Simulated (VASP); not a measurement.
# Line-ups at interfaces of Si

Wanted: valence and conduction offsets of Ge, 4 layers, Ge, 8 layers and Ge, 12 layers on Si (001), and what a better gap does to them.

Program: VASP 6.6.1. Level of theory: LDA; plane waves and PAW (Si), in the first sound run; inputs show where later runs differ. Results are calculated unless marked as measured.

## Step 1: Set-up

Symmetry: Fd-3m, No. 227, cubic system. The conventional cell has a = 5.431 Å, b = 5.431 Å, c = 5.431 Å, α = 90.00°, β = 90.00°, γ = 90.00°. Nearest to Si lie 4 Si at 2.35 Å.

Structure file:

```cif
data_structure
_symmetry_space_group_name_H-M 'P 1'
_symmetry_Int_Tables_number 1
_cell_length_a 3.8403
_cell_length_b 3.8403
_cell_length_c 5.4310
_cell_angle_alpha 90.000
_cell_angle_beta 90.000
_cell_angle_gamma 90.000
_cell_volume 80.10
loop_
_atom_site_label
_atom_site_type_symbol
_atom_site_fract_x
_atom_site_fract_y
_atom_site_fract_z
_atom_site_occupancy
Si1 Si 0.00000 0.00000 0.00000 1
Si2 Si 0.50000 0.00000 0.25000 1
Si3 Si 0.50000 0.50000 0.50000 1
Si4 Si 0.00000 0.50000 0.75000 1
```

## Step 2: Relax the substrate crystal, LDA

The substrate sets the in-plane lattice.

This step took 2 runs in a row; the last is shown.

Level: LDA; plane waves and PAW (Si).

Contents of INCAR:

```
SYSTEM = Si
PREC = Accurate
ENCUT = 420
EDIFF = 1E-07
NELM = 120
ISMEAR = 0
SIGMA = 0.02
LREAL = .FALSE.
ALGO = Normal
GGA = CA
NBANDS = 14
LASPH = .TRUE.
LORBIT = 11
LWAVE = .FALSE.
LCHARG = .FALSE.
KPAR = 16
IBRION = 2
NSW = 40
ISIF = 3
EDIFFG = -0.005
POTIM = 0.4
```

Contents of POSCAR:

```
Si
1.0
    3.8225565715      0.0000000000      0.0000000000
    0.0000000000      3.8225565715      0.0000000000
    0.0000000000      0.0000000000      5.3987380030
Si
4
Direct
    0.0000000000      0.0000000000      0.0000000000
    0.5000000000      0.0000000000      0.2500000000
    0.5000000000      0.5000000000      0.5000000000
    0.0000000000      0.5000000000      0.7500000000
```

Contents of KPOINTS:

```
Automatic mesh
0
Gamma
7 7 5
0 0 0
```

Potentials, in the order of the species: Si (LDA family, release 64).

Command:

```bash
> mpirun -np 16 vasp_std
```

What it wrote:

```text
[banner, memory and clock lines left out]
running   16 mpi-ranks, on    1 nodes
[...]
|                                                                             |
|           W    W    AA    RRRRR   N    N  II  N    N   GGGG   !!!           |
|           W    W   A  A   R    R  NN   N  II  NN   N  G    G  !!!           |
|           W    W  A    A  R    R  N N  N  II  N N  N  G       !!!           |
|           W WW W  AAAAAA  RRRRR   N  N N  II  N  N N  G  GGG   !            |
|           WW  WW  A    A  R   R   N   NN  II  N   NN  G    G                |
|           W    W  A    A  R    R  N    N  II  N    N   GGGG   !!!           |
|                                                                             |
|     For optimal performance we recommend to set                             |
|       NCORE = 2 up to number-of-cores-per-socket                            |
|     NCORE specifies how many cores store one orbital (NPAR=cpu/NCORE).      |
|     This setting can greatly improve the performance of VASP for DFT.       |
[...]
|     Unfortunately you need to use the default for GW and RPA                |
|     calculations (for HF NCORE is supported but not extensively tested      |
|     yet).                                                                   |
|                                                                             |

 LDA part: xc-table for (Slater(with rela. corr.)+CA(PZ))
 , standard interpolation
 POSCAR, INCAR and KPOINTS ok, starting setup
[...]
entering main loop
       N       E                     dE             d eps       ncg     rms          rms(c)
DAV:   1     0.203795554371E+02    0.20380E+02   -0.52636E+03   840   0.772E+02
DAV:   2    -0.224471151467E+02   -0.42827E+02   -0.38950E+02  1150   0.119E+02
DAV:   3    -0.243506169167E+02   -0.19035E+01   -0.18861E+01  1122   0.241E+01
DAV:   4    -0.243753900305E+02   -0.24773E-01   -0.24768E-01   960   0.365E+00
[...]
DAV:  10    -0.238323041248E+02   -0.24887E-04   -0.61905E-05   996   0.481E-02    0.734E-02
DAV:  11    -0.238323050206E+02   -0.89589E-06   -0.33659E-06  1032   0.115E-02    0.159E-03
DAV:  12    -0.238323050260E+02   -0.53383E-08   -0.36982E-08   750   0.137E-03
   1 F= -.23832305E+02 E0= -.23832305E+02  d E =-.238323E+02
[...]
reached required accuracy - stopping structural energy minimisation
```

Run time: 4.4 s. Hardware: 16 MPI ranks of Intel Xeon Platinum 8375C at 2.90GHz (Ice Lake), shared host; peak memory 2.5 GiB; 42 s of CPU time.

Lines that name or quote the potential files are left out of all logs, and their timing lines are given in words.

From OUTCAR (step 2):

```text
  Total       -0.0135789     -0.0135789     -0.0140341      0.0000000      0.0000000     -0.0000000
  in kB       -0.2757879     -0.2757879     -0.2850320      0.0000000      0.0000000     -0.0000000
  external PRESSURE =      -0.2788693 kB  Pullay stress =       0.0000000 kB

 POSITION                                       TOTAL-FORCE (eV/Angst)
 -----------------------------------------------------------------------------------
      0.00000      0.00000      0.00000        -0.000000     -0.000000     -0.000000
      1.91128      0.00000      1.34968         0.000000      0.000000     -0.000000
      1.91128      1.91128      2.69937        -0.000000     -0.000000      0.000000
      0.00000      1.91128      4.04905         0.000000      0.000000     -0.000000
 -----------------------------------------------------------------------------------
    total drift:                               -0.000000      0.000000      0.000000

  FREE ENERGIE OF THE ION-ELECTRON SYSTEM (eV)
  ---------------------------------------------------
  free  energy   TOTEN  =       -23.8323050260 eV

  energy  without entropy=      -23.8323050260  energy(sigma->0) =      -23.83230503

 reached required accuracy - stopping structural energy minimisation

[... 3 further parts left out ...]
[key lines of the parts left out:]
E-fermi :   6.0687
```

Read from the output:

| Item | Value |
| --- | --- |
| energy(sigma→0) of the program | -23.8323 eV |
| stress, compression positive | xx, yy, zz -0.03, -0.03, -0.03 GPa |
| volume | 78.886 Å³ |
| ionic steps | 1 |

## Step 3: Bulk band edges, LDA

A bulk run places the substrate's levels against the mean potential at its cores.

Level: LDA; plane waves and PAW (Si).

Contents of INCAR:

```
SYSTEM = Si
PREC = Accurate
ENCUT = 420
EDIFF = 1E-06
NELM = 100
ISMEAR = 0
SIGMA = 0.02
LREAL = .FALSE.
ALGO = Normal
GGA = CA
NBANDS = 13
LASPH = .TRUE.
LWAVE = .FALSE.
LCHARG = .FALSE.
KPAR = 16
```

POSCAR is that of step 2.

KPOINTS is that of step 2.

Contents of KPOINTS_OPT:

```
Line mode
6
Line-mode
Reciprocal
  0.00000000   0.00000000  -0.35000000
  0.00000000   0.00000000  -0.05000000

  0.32500000   0.32500000   0.00000000
  0.49500000   0.49500000   0.00000000

  0.49500000   0.00000000   0.49500000
  0.00000000   0.49500000   0.49500000
```

Command:

```bash
> mpirun -np 16 vasp_std
```

What it wrote:

```text
[banner, memory and clock lines left out]
running   16 mpi-ranks, on    1 nodes
[...]
[... a notice as in an earlier step ...]

 LDA part: xc-table for (Slater(with rela. corr.)+CA(PZ))
 , standard interpolation
 POSCAR, INCAR and KPOINTS ok, starting setup
[...]
entering main loop
       N       E                     dE             d eps       ncg     rms          rms(c)
DAV:   1     0.231685387934E+02    0.23169E+02   -0.53023E+03   780   0.827E+02
DAV:   2    -0.222784986582E+02   -0.45447E+02   -0.41011E+02  1046   0.125E+02
DAV:   3    -0.243434561467E+02   -0.20650E+01   -0.20441E+01  1035   0.266E+01
DAV:   4    -0.243751721322E+02   -0.31716E-01   -0.31698E-01   971   0.427E+00
[...]
DAV:   9    -0.238322796997E+02    0.80788E-04   -0.73495E-04  1020   0.167E-01    0.789E-02
DAV:  10    -0.238323041739E+02   -0.24474E-04   -0.63790E-05   965   0.520E-02    0.720E-02
DAV:  11    -0.238323050196E+02   -0.84569E-06   -0.30556E-06   967   0.119E-02
   1 F= -.23832305E+02 E0= -.23832305E+02  d E =-.320908E-21
 Start KPOINTS_OPT (optional k-point list driver)
k-point batch [1-18\18]
       N       E                     dE             ncg
DAV:   1     0.130793801823E+04   -0.47384E+04      468
DAV:   2     0.553861813784E+03   -0.75408E+03      620
DAV:   3     0.519999932278E+03   -0.33862E+02      601
DAV:   4     0.519467195863E+03   -0.53274E+00      571
DAV:   5     0.519449049654E+03   -0.18146E-01      635
DAV:   6     0.519448599128E+03   -0.45053E-03      597
DAV:   7     0.519448592586E+03   -0.65420E-05      565
DAV:   8     0.519448592330E+03   -0.25639E-06      444
```

Elapsed: 6.4 s, on 16 MPI ranks; peak memory 2.5 GiB; 60 s of CPU time.

From OUTCAR (step 3):

```text
  LATTYP: Found a simple tetragonal cell.
 ALAT       =     3.8225565715
 C/A-ratio  =     1.4123369797

 Subroutine GETGRP returns: Found 16 space group operations
 (whereof  8 operations were pure point group operations)

The static configuration has the point symmetry D_2d.
 The point group associated with its full space group is D_4h.

 Found     30 irreducible k-points:

   k-points           NKPTS =     30   k-points in BZ     NKDIM =     30   number of bands    NBANDS=     13

   dimension x,y,z NGX =    28 NGY =   28 NGZ =   36
   dimension x,y,z NGXF=    56 NGYF=   56 NGZF=   72

   ENCUT  =  420.0 eV  30.87 Ry    5.56 a.u.   6.39  6.39  9.02*2*pi/ulx,y,z

   NELECT =      16.0000    total number of electrons

 E-fermi :   6.0573

 k-point     1 :       0.0000    0.0000    0.0000
  band No.  band energies     occupation
    ...
      4       3.0263      2.00000
      5       3.0263      2.00000
      6       5.9227      2.00000
      7       5.9227      2.00000
      8       5.9316      2.00000
      9       6.4932      0.00000
     10       6.4932      0.00000
     11       8.4524      0.00000
     12       8.4576      0.00000
     13       8.4576      0.00000

 k-point     2 :       0.1429    0.0000    0.0000
  band No.  band energies     occupation
    ...
      4       2.1743      2.00000
      5       3.1706      2.00000
      6       4.6379      2.00000
      7       5.2472      2.00000
      8       5.8385      2.00000
      9       6.6613      0.00000
     10       7.9540      0.00000
     11       8.6419      0.00000
     12       8.7632      0.00000
     13       8.7942      0.00000

  Total       -0.0132004     -0.0132004     -0.0136532      0.0000000      0.0000000      0.0000000
  in kB       -0.2680997     -0.2680997     -0.2772961      0.0000000      0.0000000      0.0000000
  external PRESSURE =      -0.2711652 kB  Pullay stress =       0.0000000 kB

 POSITION                                       TOTAL-FORCE (eV/Angst)
 -----------------------------------------------------------------------------------
      0.00000      0.00000      0.00000        -0.000000      0.000000      0.000000
      1.91128      0.00000      1.34968        -0.000000      0.000000      0.000000
      1.91128      1.91128      2.69937         0.000000     -0.000000     -0.000000
      0.00000      1.91128      4.04905         0.000000     -0.000000      0.000000
 -----------------------------------------------------------------------------------
    total drift:                               -0.000000      0.000000      0.000000

  FREE ENERGIE OF THE ION-ELECTRON SYSTEM (eV)
  ---------------------------------------------------
  free  energy   TOTEN  =       -23.8323050196 eV

  energy  without entropy=      -23.8323050196  energy(sigma->0) =      -23.83230502

[... 1 part as in an earlier step ...]

[... 7 further parts left out ...]
```

Read from the output:

```
energy(sigma→0) of the program : -23.8323 eV
stress, compression positive   : xx, yy, zz -0.03, -0.03, -0.03 GPa
```

The run ends at a pressure of -0.03 GPa.

## Step 4: Bulk band edges, HSE06

At this level only the shift of the substrate's edges against the mean potential of the cell is used.

Level: HSE06; plane waves and PAW (Si).

Contents of INCAR:

```
SYSTEM = Si
PREC = Accurate
ENCUT = 420
EDIFF = 1E-06
NELM = 100
ISMEAR = 0
SIGMA = 0.02
LREAL = .FALSE.
ALGO = Normal
LHFCALC = .TRUE.
AEXX = 0.25
GGA = PE
HFSCREEN = 0.2
LASPH = .TRUE.
NBANDS = 13
PRECFOCK = Fast
LWAVE = .FALSE.
LCHARG = .FALSE.
KPAR = 4
```

POSCAR is that of step 3.

Contents of KPOINTS:

```
Automatic mesh
0
Gamma
4 4 3
0 0 0
```

KPOINTS_OPT is that of step 3.

Command:

```bash
> mpirun -np 16 vasp_std
```

What it wrote:

```text
[banner, memory and clock lines left out]
running   16 mpi-ranks, on    1 nodes
[...]
[... a notice as in an earlier step ...]

|                                                                             |
|               ----> ADVICE to this user running VASP <----                  |
|                                                                             |
|     You enforced a specific xc type in the INCAR file but a different       |
|     [... a line on the potential file left out ...]
|     I HOPE YOU KNOW WHAT YOU ARE DOING!                                     |
|                                                                             |

 LDA part: xc-table for (Slater+PW92), standard interpolation
|                                                                             |
|           W    W    AA    RRRRR   N    N  II  N    N   GGGG   !!!           |
|           W    W   A  A   R    R  NN   N  II  NN   N  G    G  !!!           |
|           W    W  A    A  R    R  N N  N  II  N N  N  G       !!!           |
[...]
DAV:   9    -0.252217368553E+02    0.41205E-05   -0.23823E-06   464   0.839E-03    0.113E-01
DAV:  10    -0.252217359235E+02    0.93176E-06   -0.93454E-07   360   0.551E-03
   1 F= -.25221736E+02 E0= -.25221736E+02  d E =-.618063E-22
 Start KPOINTS_OPT (optional k-point list driver)
k-point batch [1-12\18]
       N       E                     dE             ncg
DAV:   1     0.592099015242E+03   -0.29286E+04      384
DAV:   2     0.103807090040E+03   -0.48829E+03      504
DAV:   3     0.647317515553E+02   -0.39075E+02      504
DAV:   4     0.642263177349E+02   -0.50543E+00      536
DAV:   5     0.642196229898E+02   -0.66947E-02      512
DAV:   6     0.642195191120E+02   -0.10388E-03      504
DAV:   7     0.642195170839E+02   -0.20280E-05      440
DAV:   8     0.642195169751E+02   -0.10879E-06      400
k-point batch [13-18\18]
       N       E                     dE             ncg
DAV:   1     0.316601395939E+04   -0.22109E+04      192
DAV:   2     0.292023751076E+04   -0.24578E+03      280
DAV:   3     0.289853949450E+04   -0.21698E+02      224
DAV:   4     0.289829172635E+04   -0.24777E+00      256
DAV:   5     0.289828881896E+04   -0.29074E-02      240
DAV:   6     0.289828876896E+04   -0.50004E-04      240
DAV:   7     0.289828876796E+04   -0.10026E-05      208
DAV:   8     0.289828876791E+04   -0.48560E-07      192
```

The job ended after 46 s (16 MPI ranks; peak memory 3.6 GiB; 8.7 min of CPU time).

From OUTCAR (step 4):

```text
 POSITION                                       TOTAL-FORCE (eV/Angst)
 -----------------------------------------------------------------------------------
      0.00000      0.00000      0.00000        -0.000000      0.000000      0.000000
      1.91128      0.00000      1.34968         0.000000      0.000000      0.000000
      1.91128      1.91128      2.69937         0.000000     -0.000000      0.000000
      0.00000      1.91128      4.04905        -0.000000     -0.000000      0.000000
 -----------------------------------------------------------------------------------
    total drift:                                0.000009      0.000000     -0.000000

  FREE ENERGIE OF THE ION-ELECTRON SYSTEM (eV)
  ---------------------------------------------------
  free  energy   TOTEN  =       -25.2217359235 eV

  energy  without entropy=      -25.2217359235  energy(sigma->0) =      -25.22173592

[... 1 part as in an earlier step ...]

[... 2 further parts left out ...]
[key lines of the parts left out:]
E-fermi :   5.8614
```

Numbers from this step:

* energy(sigma→0) of the program: -25.2217 eV

## Step 5: Relax the partner on the substrate's cell, LDA

One member in full, Ge, 4 layers: held to the substrate's in-plane cell, its height is moved until the normal stress is near zero, five times at most.

This step took 3 runs, each at a new trial strain with the atoms of the one before; the last is shown.

Level: LDA; plane waves and PAW (Ge_d).

System, named by how it was started: Ge. The structure is tetragonal, space group I4_1/amd (No. 141). Conventional cell: a = 3.823 Å, b = 3.823 Å, c = 5.769 Å, α = 90.00°, β = 90.00°, γ = 90.00°. Nearest to Ge lie 4 Ge at 2.39 Å.

Contents of INCAR:

```
SYSTEM = Ge
PREC = Accurate
ENCUT = 420
EDIFF = 1E-07
NELM = 120
ISMEAR = 0
SIGMA = 0.02
LREAL = .FALSE.
ALGO = Normal
GGA = CA
NBANDS = 34
LASPH = .TRUE.
LORBIT = 11
LWAVE = .FALSE.
LCHARG = .FALSE.
KPAR = 8
IBRION = 1
NSW = 25
ISIF = 2
EDIFFG = -0.004
POTIM = 0.3
```

Contents of POSCAR:

```
Ge
1.0
    3.8225565720      0.0000000000      0.0000000000
    0.0000000000      3.8225565720      0.0000000000
    0.0000000000      0.0000000000      5.7685387590
Ge
4
Direct
    0.0000000000      0.0000000000      0.0000000000
    0.5000000000      0.0000000000      0.2500000000
    0.5000000000      0.5000000000      0.5000000000
    0.0000000000      0.5000000000      0.7500000000
```

Contents of KPOINTS:

```
Automatic mesh
0
Gamma
7 7 5
0 0 0
```

Potentials, in the order of the species: Ge_d (LDA family, release 64).

Command:

```bash
> mpirun -np 8 vasp_std
```

What it wrote:

```text
[banner, memory and clock lines left out]
running    8 mpi-ranks, on    1 nodes
[...]
[... a notice as in an earlier step ...]

 LDA part: xc-table for (Slater(with rela. corr.)+CA(PZ))
 , standard interpolation
 POSCAR, INCAR and KPOINTS ok, starting setup
[...]
entering main loop
       N       E                     dE             d eps       ncg     rms          rms(c)
DAV:   1     0.445652297823E+03    0.44565E+03   -0.25755E+04  2348   0.410E+03
DAV:   2     0.539448702270E+02   -0.39171E+03   -0.38369E+03  2040   0.738E+02
DAV:   3    -0.174411128258E+02   -0.71386E+02   -0.70809E+02  2198   0.198E+02
DAV:   4    -0.209816172070E+02   -0.35405E+01   -0.35313E+01  2370   0.527E+01
[...]
DAV:  11    -0.206359929794E+02    0.19416E-05   -0.45392E-06  2192   0.199E-02    0.295E-03
DAV:  12    -0.206359928269E+02    0.15246E-06   -0.64342E-07  1970   0.711E-03    0.118E-03
DAV:  13    -0.206359928247E+02    0.21828E-08   -0.40067E-08  1178   0.216E-03
   1 F= -.20635993E+02 E0= -.20635867E+02  d E =-.206360E+02
 BRION: g(F)=  0.382E-58 g(S)=  0.000E+00
 reached required accuracy - stopping structural energy minimisation
```

Elapsed: 16 s, on 8 MPI ranks; peak memory 1.3 GiB.

From OUTCAR (step 5):

```text
  Total        3.0953605      3.0953605      0.0053603      0.0000000      0.0000000      0.0000000
  in kB       58.8366800     58.8366800      0.1018884      0.0000000      0.0000000      0.0000000
  external PRESSURE =      39.2584161 kB  Pullay stress =       0.0000000 kB

 POSITION                                       TOTAL-FORCE (eV/Angst)
 -----------------------------------------------------------------------------------
      0.00000      0.00000      0.00000        -0.000000     -0.000000     -0.000000
      1.91128      0.00000      1.44213        -0.000000     -0.000000     -0.000000
      1.91128      1.91128      2.88427         0.000000      0.000000     -0.000000
      0.00000      1.91128      4.32640        -0.000000      0.000000      0.000000
 -----------------------------------------------------------------------------------
    total drift:                                0.000000      0.000000      0.000000

  FREE ENERGIE OF THE ION-ELECTRON SYSTEM (eV)
  ---------------------------------------------------
  free  energy   TOTEN  =       -20.6359928247 eV

  energy  without entropy=      -20.6357411939  energy(sigma->0) =      -20.63586701

[... 1 part as in an earlier step ...]

[... 3 further parts left out ...]
[key lines of the parts left out:]
E-fermi :   5.6350
```

Read from the output:

* energy(sigma→0) of the program: -20.6359 eV
* stress, compression positive: xx, yy, zz 5.88, 5.88, 0.01 GPa
* ionic steps: 1

(Part 1 of 3 ends here.)

[Lines on the potential files, build, host, timing and source positions are cut from VASP's logs without a mark.]

[Logs are printed without paths, hosts, clocks, repeated set-up lines and the standing remarks that a program may print on its own settings, such as how far it seeks lower states.]

[Hosts, paths, dates, database ids (printed as entryN), source tags and the programs' standing remarks are cut or masked in the printed files.]

[In band tables of VASP the shares of atoms and orbitals are scaled to a sum of 1 inside the atoms' spheres.]
